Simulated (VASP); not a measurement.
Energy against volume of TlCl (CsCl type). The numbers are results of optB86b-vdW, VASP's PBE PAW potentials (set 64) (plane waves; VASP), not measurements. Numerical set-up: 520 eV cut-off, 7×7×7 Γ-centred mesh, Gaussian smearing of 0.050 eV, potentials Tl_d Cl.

| V (Å³/atom) | E (eV/atom) |
|---|---|
| 25.989 | -0.69573 |
| 26.819 | -0.70377 |
| 27.648 | -0.70644 |
| 28.478 | -0.70465 |

Fit these four points and predict the energy of the run at 29.307 Å³/atom.

A cubic in V^(−2/3), the third-order Birch-Murnaghan form, passes through the four points with V0 = 27.71 Å³/atom and B0 = 28 GPa, and gives -0.6992 eV/atom there. The run gave -0.6991 eV/atom, +0.0 meV/atom from the fit; all five points give B0 = 28 GPa.

The compound is TlCl in the CsCl type structure. It was relaxed first.
